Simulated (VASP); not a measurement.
Calculation: PBE GGA, VASP's PBE PAW potentials (set 64) (plane waves; VASP).

Input for VASP

File KPOINTS:
```
Automatic mesh
0
Gamma
6 6 1
0 0 0
```

File POSCAR:
```
Cs(110) slab
1
    5.3256885164     0.0000000000     0.0000000000
   -1.7752291694     5.0211071060     0.0000000000
    0.0000000000     0.0000000000    28.1671258153
Cs
3
Direct
  0.5000000000   0.5000000000   0.3456210000
  0.0000000000   0.0000000000   0.5000000000
  0.5000000000   0.5000000000   0.6543790000
```

INCAR:
```
! general
SYSTEM  = Cs(110) slab
PREC    = Normal
ENCUT   = 400   ! plane-wave cut-off (eV)
LREAL   = .FALSE.
LASPH   = .TRUE.   ! aspherical one-centre terms

! electronic loop
EDIFF   = 1E-6
NELM    = 100
NELMIN  = 4
ALGO    = Normal   ! blocked Davidson
LMAXMIX = 4   ! l cut-off of mixed one-centre charges

! smearing
ISMEAR  = 1   ! Methfessel-Paxton
SIGMA   = 0.1   ! width (eV)

! functional
GGA     = PE   ! PBE

! output
LWAVE   = .FALSE.
LCHARG  = .FALSE.
LORBIT  = 11   ! lm-projected
LVHAR   = .TRUE.

! other
LDIPOL  = .TRUE.
IDIPOL  = 3
DIPOL   = 0.5 0.5 0.5
```

POTCAR, in this order: Cs_sv (PBE.64 set). Program: vasp_std. Read from the step before: WAVECAR.

What will the output report for the number of irreducible k-points (NKPTS), largest plane-wave count, number of space-group operations, FFT grid (NGX, NGY, NGZ)?

```yaml
number of irreducible k-points (NKPTS): 13
largest_plane_wave_count: 13726
number_of_space_group_operations: 8
FFT grid (NGX, NGY, NGZ): 28 × 28 × 140
```

The cell is a thin slab with vacuum, built from Cs (bcc): (110) face.
